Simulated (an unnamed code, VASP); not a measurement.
# CdBr2: VASP beside the unnamed code

One calculation is typed for both programs; each brings its own data sets. How far apart do they land? The cell is generated by rule, not measured, and may not be a known phase. The cell is taken from a series of runs on this material, whose earlier steps may have relaxed, scaled, displaced or heated it; both programs get it as it stands.

Program: the unnamed code. Level of theory: plane waves, with VASP 6.6.1 beside it; PBEsol. Results are calculated unless marked as measured.

The structure was built from a prototype and need not be the compound's stable phase.

### Step 1. The starting structure

Symmetry: Fm-3m, No. 225, cubic system. The conventional cell has a = 6.862 Å, b = 6.862 Å, c = 6.862 Å, α = 90.00°, β = 90.00°, γ = 90.00°. Nearest to Cd lie 8 Br at 2.97 Å. Nearest to Br lie 4 Cd at 2.97 Å. Farther neighbours and most contacts between anions are not listed.

As a file:

```xyz
3
Lattice="0.0000 3.4312 3.4312 3.4312 0.0000 3.4312 3.4312 3.4312 0.0000" Properties=species:S:1:pos:R:3 pbc="T T T"
Cd    0.0000    0.0000    0.0000
Br    1.7156    1.7156    1.7156
Br    5.1467    5.1467    5.1467
```

### Step 2. VASP: relaxation of cell and atoms, PBEsol

The relaxed volume is the usual yardstick between codes: in a stiff, nearly cubic crystal its relative difference is about their pressure difference at one cell divided by the bulk modulus.

Lines of VASP's logs that name or quote its potential files are left out.

File INCAR:

```
  PREC = Accurate
  ENCUT = 600
  EDIFF = 1E-6
  ISMEAR = 0
  SIGMA = 0.01
  LREAL = False
  LASPH = True
  NELM = 100
  ALGO = Normal
  ISIF = 3
  LWAVE = False
  LCHARG = False
  GGA = PS
  IBRION = 2
  NSW = 80
  EDIFFG = -0.001
```

File POSCAR:

```
CdBr2
1.0
    0.0000000000      3.4311612226      3.4311612226
    3.4311612226      0.0000000000      3.4311612226
    3.4311612226      3.4311612226      0.0000000000
Cd Br
1 2
Direct
    0.0000000000      0.0000000000      0.0000000000
    0.2500000000      0.2500000000      0.2500000000
    0.7500000000      0.7500000000      0.7500000000
```

File KPOINTS:

```
regular mesh
0
Gamma
  8 8 8
```

The projector-augmented-wave data sets are Cd and Br (PBE family, release 64).

Run with:

```sh
$ mpirun -np 1 vasp_std > vasp.out
```

Numbers of over 12 decimals in the logs are rounded to 6 here.

Log:

```text
[banner, memory and clock lines left out]
POSCAR found type information on POSCAR CdBr
 POSCAR found :  2 types and       3 ions
|                                                                             |
|                                                                             |
|     You enforced a specific xc type in the INCAR file but a different       |
|     [... a line on the potential file left out ...]
|     I HOPE YOU KNOW WHAT YOU ARE DOING!                                     |
|                                                                             |

 LDA part: xc-table for (Slater+PW92), standard interpolation
 POSCAR, INCAR and KPOINTS ok, starting setup
 FFT: planning ... GRIDC
 FFT: planning ... GRID_SOFT
 FFT: planning ... GRID
 WAVECAR not read
 entering main loop
N       E                     dE             d eps       ncg     rms          rms(c)
DAV:   1     0.195537798793E+03    0.19554E+03   -0.13736E+04   986   0.154E+03
DAV:   2     0.484900746204E+01   -0.19069E+03   -0.18716E+03  1203   0.321E+02
DAV:   3    -0.710668148803E+01   -0.11956E+02   -0.11860E+02  1101   0.809E+01
DAV:   4    -0.722856754140E+01   -0.12189E+00   -0.12183E+00  1206   0.785E+00
DAV:   5    -0.722913064255E+01   -0.56310E-03   -0.56308E-03  1204   0.551E-01    0.692E+00
DAV:   6    -0.664699936634E+01    0.58213E+00   -0.11192E+00  1119   0.130E+01    0.523E+00
DAV:   7    -0.658870280178E+01    0.58297E-01   -0.32317E-01  1182   0.411E+00    0.249E+00
DAV:   8    -0.658621608070E+01    0.24867E-02   -0.42519E-02  1187   0.255E+00    0.453E-01
DAV:   9    -0.658582089179E+01    0.39519E-03   -0.89242E-03  1192   0.114E+00    0.156E-01
DAV:  10    -0.658556900057E+01    0.25189E-03   -0.11717E-03  1063   0.400E-01    0.388E-02
DAV:  11    -0.658557732614E+01   -0.83256E-05   -0.16394E-04  1037   0.133E-01    0.328E-02
DAV:  12    -0.658557471663E+01    0.26095E-05   -0.32202E-05  1227   0.567E-02    0.517E-03
DAV:  13    -0.658557478377E+01   -0.67134E-07   -0.10617E-06   847   0.934E-03
   1 F= -.65855748E+01 E0= -.65855748E+01  d E =-.658557E+01
[...]
2 F= -.65856931E+01 E0= -.65856931E+01  d E =-.118343E-03
[...]
3 F= -.65856983E+01 E0= -.65856983E+01  d E =-.123528E-03
       N       E                     dE             d eps       ncg     rms          rms(c)
DAV:   1    -0.658570528377E+01   -0.69305E-05   -0.16524E-04  1077   0.131E-01    0.186E-02
DAV:   2    -0.658569850170E+01    0.67821E-05   -0.14971E-05  1025   0.453E-02    0.653E-03
DAV:   3    -0.658569766892E+01    0.83279E-06   -0.26923E-06   736   0.146E-02
   4 F= -.65856977E+01 E0= -.65856977E+01  d E =-.122885E-03
[... lines that VASP prints between these steps are left out, but for these:]
 ZBRENT: interpolating
 reached required accuracy - stopping structural energy minimisation
```

From OUTCAR (step 2):

```text
 ion  position               nearest neighbor table
   1  0.000  0.000  0.000-   3 2.97   3 2.97   3 2.97   2 2.97   3 2.97   2 2.97   2 2.97   2 2.97

   2  0.250  0.250  0.250-   1 2.97   1 2.97   1 2.97   1 2.97
   3  0.750  0.750  0.750-   1 2.97   1 2.97   1 2.97   1 2.97

----------------------------------------------------------------------------------------

  volume of cell :      80.7892

  direct lattice vectors                    reciprocal lattice vectors
     0.000000000  3.431161223  3.431161223    -0.145723260  0.145723260  0.145723260
     3.431161223  0.000000000  3.431161223     0.145723260 -0.145723260  0.145723260
     3.431161223  3.431161223  0.000000000     0.145723260  0.145723260 -0.145723260

 Following reciprocal coordinates:
            Coordinates               Weight
  0.000000  0.000000  0.000000      1.000000
  0.125000  0.000000  0.000000      8.000000
  0.250000  0.000000  0.000000      8.000000
  0.375000  0.000000  0.000000      8.000000
  0.500000  0.000000  0.000000      4.000000
  0.125000  0.125000  0.000000      6.000000
  0.250000  0.125000  0.000000     24.000000
  0.375000  0.125000  0.000000     24.000000
  0.500000  0.125000  0.000000     24.000000
 -0.375000  0.125000  0.000000     24.000000
 -0.250000  0.125000  0.000000     24.000000
 -0.125000  0.125000  0.000000     12.000000
  0.250000  0.250000  0.000000      6.000000
  0.375000  0.250000  0.000000     24.000000
  0.500000  0.250000  0.000000     24.000000
 -0.375000  0.250000  0.000000     24.000000
 -0.250000  0.250000  0.000000     12.000000
  0.375000  0.375000  0.000000      6.000000
  0.500000  0.375000  0.000000     24.000000
 -0.375000  0.375000  0.000000     12.000000
  0.500000  0.500000  0.000000      3.000000
  0.375000  0.250000  0.125000     24.000000
  0.500000  0.250000  0.125000     48.000000
 -0.375000  0.250000  0.125000     24.000000
 [... further k-points ...]
[...]
6      -6.5661      2.00000
      7      -6.5428      2.00000
      8      -2.5257      2.00000
      9      -1.9947      2.00000
     10      -1.9947      2.00000
     11      -0.2203      2.00000
     12       0.5264      2.00000
     13       0.5264      2.00000
     14       2.8200      0.00000
     15       5.2379      0.00000
     16       7.3930      0.00000
     17       7.3930      0.00000

 k-point    14 :       0.3750    0.2500    0.0000
  band No.  band energies     occupation
      1     -13.2199      2.00000
      2     -12.5424      2.00000
      3      -6.6975      2.00000
      4      -6.6905      2.00000
      5      -6.5946      2.00000
      6      -6.5392      2.00000
      7      -6.4909      2.00000
      8      -3.1327      2.00000
      9      -2.1805      2.00000
     10      -2.1746      2.00000
     11       0.1709      2.00000
     12       0.3712      2.00000
     13       0.5463      2.00000
     14       3.1150      0.00000
     15       5.7887      0.00000
     16       8.1398      0.00000
     17       8.1861      0.00000

 k-point    15 :       0.5000    0.2500    0.0000
  band No.  band energies     occupation
      1     -13.0322      2.00000
      2     -12.7189      2.00000
      3      -6.6826      2.00000
      4      -6.6549      2.00000
      5      -6.5795      2.00000
      6      -6.5427      2.00000
      7      -6.4729      2.00000
      8      -3.4821      2.00000
      9      -2.2240      2.00000
     10      -2.1463      2.00000
     11      -0.1204      2.00000
     12       0.3528      2.00000
     13       0.5117      2.00000
     14       3.5104      0.00000
     15       6.8853      0.00000
     16       8.4262      0.00000
     17       8.5586      0.00000

 k-point    16 :      -0.3750    0.2500    0.0000
  band No.  band energies     occupation
      1     -12.9236      2.00000
      2     -12.8323      2.00000
      3      -6.6863      2.00000
      4      -6.6440      2.00000
      5      -6.5566      2.00000
      6      -6.5476      2.00000
      7      -6.5014      2.00000
      8      -3.4983      2.00000
      9      -2.0898      2.00000
     10      -1.8956      2.00000
     11      -0.6571      2.00000
     12       0.0359      2.00000
     13       0.7455      2.00000
     14       3.7605      0.00000
     15       7.8311      0.00000
     16       7.9821      0.00000
     17       8.1540      0.00000

 [... further k-points ...]

------------------------ aborting loop because EDIFF is reached ----------------------------------------

  FORCE on cell =-STRESS in cart. coord.  units (eV):
  Direction    XX          YY          ZZ          XY          YZ          ZX
  --------------------------------------------------------------------------------------
  augment    18.92189    18.92189    18.92189     0.00000     0.00000     0.00000
  -------------------------------------------------------------------------------------
  Total        0.0027284      0.0027284      0.0027284      0.0000000      0.0000000      0.0000000
  in kB        0.0539462      0.0539462      0.0539462      0.0000000      0.0000000      0.0000000
  external PRESSURE =       0.0539462 kB  Pullay stress =       0.0000000 kB

 VOLUME and BASIS-vectors are now :
 -----------------------------------------------------------------------------
  energy-cutoff  :      600.00
  volume of cell :       81.03
      direct lattice vectors                 reciprocal lattice vectors
    -0.000000000  3.434579462  3.434579462    -0.145578230  0.145578230  0.145578230
     3.434579462  0.000000000  3.434579462     0.145578230 -0.145578230  0.145578230
     3.434579462  3.434579462  0.000000000     0.145578230  0.145578230 -0.145578230

 POSITION                                       TOTAL-FORCE (eV/Angst)
 -----------------------------------------------------------------------------------
      0.00000      0.00000      0.00000         0.000000      0.000000      0.000000
      1.71729      1.71729      1.71729         0.000000     -0.000000      0.000000
      5.15187      5.15187      5.15187        -0.000000      0.000000     -0.000000
 -----------------------------------------------------------------------------------
    total drift:                               -0.000000      0.000000      0.000000

  FREE ENERGIE OF THE ION-ELECTRON SYSTEM (eV)
  ---------------------------------------------------
  free  energy   TOTEN  =        -6.5856976689 eV

  energy  without entropy=       -6.5856976689  energy(sigma->0) =       -6.58569767

 reached required accuracy - stopping structural energy minimisation

[... 8 further parts left out ...]
```

CONTCAR:

```
CdBr2
   1.00000000000000
    -0.0000000000000000    3.4345794622685837    3.4345794622685837
     3.4345794622685837    0.0000000000000000    3.4345794622685837
     3.4345794622685837    3.4345794622685837    0.0000000000000000
  Cd              Br
     1     2
Direct
     0.0000000000000000    0.0000000000000000    0.0000000000000000
     0.2500000000000000    0.2500000000000000    0.2500000000000000
     0.7500000000000000    0.7500000000000000    0.7500000000000000
```

### Step 3. The unnamed code: relaxation of cell and atoms, PBEsol

Unnamed-code runs on norm-conserving files, of PseudoDojo where its log says so.

The same cell, functional and mesh now go to the unnamed code, which takes its cutoff from its data sets.

File input.yaml:

```yaml
crystal:
  lattice:
    - [0.0, 3.4311612226, 3.4311612226]
    - [3.4311612226, 0.0, 3.4311612226]
    - [3.4311612226, 3.4311612226, 0.0]
  atoms:
    - { symbol: Cd, position: [0.0, 0.0, 0.0] }
    - { symbol: Br, position: [0.25, 0.25, 0.25] }
    - { symbol: Br, position: [0.75, 0.75, 0.75] }
kpoints:
  mp_grid: { grid: [8, 8, 8] }
hamiltonian:
  xc: pbesol
  pseudopotentials: { kind: nc }
scf:
  occupations: { method: fixed }
output:
  forces: true
  stress: true
  eigenvalues: true
relax:
  adjacent_minimum: "off"
  f_tol: 0.001
  max_steps: 60
  cell: { stress_tol: 0.01 }
```

Run with:

```sh
$ dft run input.yaml --threads 4 --pin off --max-ram 7168MiB --backend cpu --events-out ev --progress --plain --runs-dir out
```

Log:

```text
Engine: dft, x86_64-unknown-linux-gnu
Pseudopotentials: kind: nc
Pseudopotential: Cd, nc, valence charge 20, recommended cutoff 1387.780699 eV (normal), Cd.nc.paw (PseudoDojo's, or run here from an input of PseudoDojo's: the run reads no file of this project's for it)
Pseudopotential: Br, nc, valence charge 7, recommended cutoff 625.861884 eV (normal), Br.nc.paw (PseudoDojo's, or run here from an input of PseudoDojo's: the run reads no file of this project's for it)
Functional definition: PBEsol
  exchange = pbesol_x
  correlation = pbesol_c
Crystal: 3 atoms, lattice volume = 80.789 Å³
Basis set: ecut = 1387.780699 eV, 9409 PW (Γ), exchange–correlation on 120×120×120 points (8 copies of the dense FFT grid, shifted against one another)
Bands: 21, of which v1, the nominal top of the filled ones, is band 17 counted from 1 (16 counted from 0)
Symmetry: 48 space group operations
Space group: Fm-3m (ITA 225), of the structure as read, at distance tolerance 4.3e-5 Å
k-points: 29 of 512
Non-local potential: Cd, projectors of the file, l = 0: 2, l = 1: 2, l = 2: 2
Non-local potential: Br, projectors of the file, l = 0: 2, l = 1: 2, l = 2: 2
Initial density: superposition of atomic densities (chi_scale 0.1, normalization cell, long waves kept (reshape's long-wave potential 0.00 eV rms))
Initial wavefunctions: pseudopotential atomic-orbital guess
Functional: x = pbesol(κ = 0.804, μ = 0.123457), c = pbesol(β = 0.046)
SCF iter   1: F=—  HF=-5625.681700 eV  |F-HF|=—  |Δ(HF+E_count)|=         —  Δρ=6.39e-2  dr2=2.91e0  ethr=3.10e-3  ⟨swp⟩=6.0  Hψ=2857  notcnv=0  defer=45
preconditioner: auto → none  [insulator: Δε(μ)=0.410 eV  Ē_g=12.201 eV  n_scr=14 (ndim 8)  ℏωp=21.1 eV  f_vac=0.070  ε∞_Penn≈4.0]
SCF iter   2: F=—  HF=-5624.745836 eV  |F-HF|=—  |Δ(HF+E_count)|=   9.36e-1  Δρ=2.29e-2  dr2=2.97e-1  ethr=3.10e-3  ⟨swp⟩=3.0  Hψ=1524  notcnv=0  defer=36
SCF iter   3: F=—  HF=-5624.647793 eV  |F-HF|=—  |Δ(HF+E_count)|=   9.80e-2  Δρ=7.20e-3  dr2=1.36e-2  ethr=8.73e-4  ⟨swp⟩=3.0  Hψ=1369  notcnv=0  defer=49
SCF iter   4: F=—  HF=-5624.647092 eV  |F-HF|=—  |Δ(HF+E_count)|=   7.01e-4  Δρ=7.60e-4  dr2=2.73e-4  ethr=4.00e-5  ⟨swp⟩=2.2  Hψ=1336  notcnv=0  defer=53
SCF iter   5: F=—  HF=-5624.647070 eV  |F-HF|=—  |Δ(HF+E_count)|=   2.20e-5  Δρ=8.07e-5  dr2=2.57e-6  ethr=8.02e-7  ⟨swp⟩=2.1  Hψ=1088  notcnv=0  defer=52
SCF iter   6: F=—  HF=-5624.646745 eV  |F-HF|=—  |Δ(HF+E_count)|=   3.25e-4  Δρ=2.65e-5  dr2=4.43e-7  ethr=2.94e-10  ⟨swp⟩=10.6  Hψ=4400  notcnv=0
SCF iter   7: F=-5624.646745 eV  HF=-5624.646745 eV  |F-HF|=2.81e-9  |Δ(HF+E_count)|=   8.43e-8  Δρ=2.09e-6  dr2=1.74e-9  ethr=2.94e-10  ⟨swp⟩=6.0  Hψ=2890  notcnv=0
SCF 1 converged in 7 iterations: F = -5624.646745 eV  dr2 = 1.74e-9
relax step   1: F+E_penalty+E_count = -5624.64674451 eV  Δ(F+E_penalty+E_count) = +0.000e0 eV  max|allowed force component| = 6.168e-18 eV/Å  Δτ_max = 0.0000 Å  P = -0.023 GPa  Ω = 80.789 Å³  (7 SCF iters, dr2 threshold 1.00e-7 eV, accepted)
[...]
relax step   2: F+E_penalty+E_count = -5624.64675489 eV  Δ(F+E_penalty+E_count) = -1.038e-5 eV  max|allowed force component| = 5.821e-17 eV/Å  Δτ_max = 0.0000 Å  P = +0.006 GPa  Ω = 80.741 Å³  energy of the carried Pulay correction = +7.726e-6 eV  (5 SCF iters, dr2 threshold 1.32e-9 eV, accepted)
[...]
relax step   3: F+E_penalty+E_count = -5624.64674749 eV  Δ(F+E_penalty+E_count) = +7.395e-6 eV  max|allowed force component| = 6.052e-17 eV/Å  Δτ_max = 0.0000 Å  P = +0.005 GPa  Ω = 80.741 Å³  stress off target by 5.22e-3 GPa  SCF on the basis re-selected at this cell (its energy is not comparable with the rows above)  (6 SCF iters)
basis re-selected at this cell: Δ(F+E_penalty+E_count) = +7.395e-6 eV, ΔP = -0.000 GPa vs the last step (what re-selecting the basis moved, of the pressure what is left beyond the Pulay correction that the steps carried, after the strain that the cell walked since its last selection, with what the two solves' SCF thresholds leave and, on support functions, any second-order correction that the steps lacked; it is no m [...]
SCF converged after 6 iterations
Free energy (F): -5624.646747 eV
Harris-Foulkes:  -5624.646747 eV  (|F-HF|=0.00e0)
Internal energy: -5624.646747 eV  (E = F + TS)
E sigma→0 (E₀):  -5624.646747 eV
Fermi energy:    5.878108 eV
--- Per-component energies (eV) ---
  E_band       = -539.585784
  E_kinetic    = 1913.196544
  E_local      = -5795.752222  (includes V_loc(G=0)·N_el)
  E_nonlocal   = 229.700634
  E_hartree    = 1942.250617
  E_xc         = -934.670665
  E_vxc        = -771.231958  (∫ρ·V_xc dr)
  E_ewald      = -2979.371655
  E_smearing   = -0.000000  (= −TS)
  E_closure    = -0.000000  (closes the sum)
  Σ components = -5624.646747   (vs F -5624.646747, Δ=0.00e0)
--- Forces (eV/Å), atoms counted from 1 ---
  atom   1  Cd    -0.00000000     0.00000000    -0.00000000
  atom   2  Br    -0.00000000    -0.00000000    -0.00000000
  atom   3  Br     0.00000000     0.00000000     0.00000000
  max |Σ_I F_I| component: 9.25e-18 eV/Å
--- Stress (GPa, compression-positive) ---
        0.005215      -0.000000      -0.000000
       -0.000000       0.005215      -0.000000
       -0.000000      -0.000000       0.005215
  P = ⅓ Tr σ = 0.0052 GPa (0.052 kbar)
--- Band table (eV; the first three rows and the last of 29) ---
  k-point 0: bands = [... 13 lower, 3.6323, 4.8825, 4.8825, 4.8825, 6.1428, 10.3935, 10.3935, 10.3935]
  k-point 1: bands = [... 13 lower, 3.6047, 4.3108, 4.7855, 4.7855, 6.9713, 10.4957, 10.6281, 10.6281]
  k-point 2: bands = [... 13 lower, 3.5471, 3.7926, 4.5555, 4.5555, 8.0277, 11.0822, 11.2758, 11.2758]
  k-point 28: bands = [... 13 lower, 3.6509, 3.6509, 5.7013, 5.8781, 8.3640, 12.0139, 12.7475, 12.7475]
--- Relaxed structure (2 steps of the walk, 2 accepted, 1 SCFs on fresh bases) ---
  F+E_penalty+E_count = -5624.64674749 eV   max|allowed force component| = 6.052e-17 eV/Å   (the final SCF, on the basis selected at the relaxed cell)
  cell:  # Å, volume = 80.7405 Å³
    - [0, 3.430472, 3.430472]
    - [3.430472, 0, 3.430472]
    - [3.430472, 3.430472, 0]
  atoms:
    - { symbol: Cd, position: [0, 0, 0] }
    - { symbol: Br, position: [0.25, 0.25, 0.25] }
    - { symbol: Br, position: [0.75, 0.75, 0.75] }
```

Wall time 40 s (4 threads of AMD EPYC 7R43 (Zen 3), shared host); peak memory 0.77 GiB.

Reading the cycles: dr2 is the Hartree energy of the density residual (eV), the measure of convergence; HF is the Harris–Foulkes estimate of the energy, which meets the free energy F at convergence.

### Step 4. Side by side

Known differences besides the potentials themselves: fixed occupations in the unnamed code, narrow Gaussian smearing in VASP; the data sets hold 34 valence electrons in the unnamed code (on norm-conserving files, of PseudoDojo where its log says so) and 26 in VASP; the cutoff is 1387.78 eV in the unnamed code and 600 eV in VASP; the unnamed code adds a Pulay correction to the stress that steers its cell, VASP none. Total energies have different zeros and are not compared.

The two programs side by side:

```
                                         quantity  unnamed  VASP  difference
                                      volume (Å³)   80.74  81.03     -0.36 %
edge a after relaxation, in the typed setting (Å)   4.851  4.857     -0.12 %
```

### Step 5. What came out

| Property | Result |
| --- | --- |
| difference in volume (relaxation of cell and atoms, PBEsol) | -0.36 % |

The difference in volume is -0.36 % (relaxation of cell and atoms, PBEsol), within the 1.2 % picked in this series as the mark of a large difference, as far as the stopping tolerances let one tell. The data sets hold unlike numbers of valence electrons (34 in the unnamed code and 26 in VASP), so part of the differences may come from the potentials. Such differences can come from data sets, numerical settings and the points named under the comparisons, not from the functional's error against experiment.

[Lines on the potential files, build, host, timing and source positions are cut from VASP's logs without a mark.]

[Logs are printed without paths, hosts, clocks, repeated set-up lines and the standing remarks that a program may print on its own settings, such as how far it seeks lower states.]

[Hosts, paths, dates, database ids (printed as entryN), source tags and the programs' standing remarks are cut or masked in the printed files.]

[VASP runs that did not converge can be left out without a line of their own.]
